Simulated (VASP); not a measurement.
Input:

```
CELL_PARAMETERS angstrom
      8.71071     0.00000     0.00000
      0.00000     3.55613     0.00000
      0.00000     0.00000    25.50547
ATOMIC_POSITIONS crystal
  Pb 0.00862 0.25000 0.32683
  Pb 0.31638 0.75000 0.36292
  Pb 0.66807 0.25000 0.39853
  Pb 0.99708 0.75000 0.43959
  Pb 0.33197 0.25000 0.48268
  Pb 0.66803 0.75000 0.51732
  Pb 0.00292 0.25000 0.56041
  Pb 0.33193 0.75000 0.60147
  Pb 0.68362 0.25000 0.63708
  Pb 0.99138 0.75000 0.67317
```

Computed with PBE GGA, VASP's PBE PAW potentials (set 64) (plane waves; VASP). Settings: PREC = Normal, 400 eV cut-off, 4×8×1 Γ-centred mesh, first-order Methfessel-Paxton smearing of 0.10 eV, potentials Pb_d.

Unless said otherwise, spin-orbit coupling is left out, though it shifts the bands of the heavy elements here.

Estimate the energy per atom (σ→0), band gap (on the k-mesh) with the smallest direct gap where there is one.

The band gap (on the k-mesh) is none (metal, semimetal or under 0.01 eV) and the energy per atom (σ→0) is -3.455 eV/atom.

Total energies compare only between runs with the same potentials, cut-off and functional.

The cell is a thin slab with vacuum, built from Pb (fcc): (211) face.
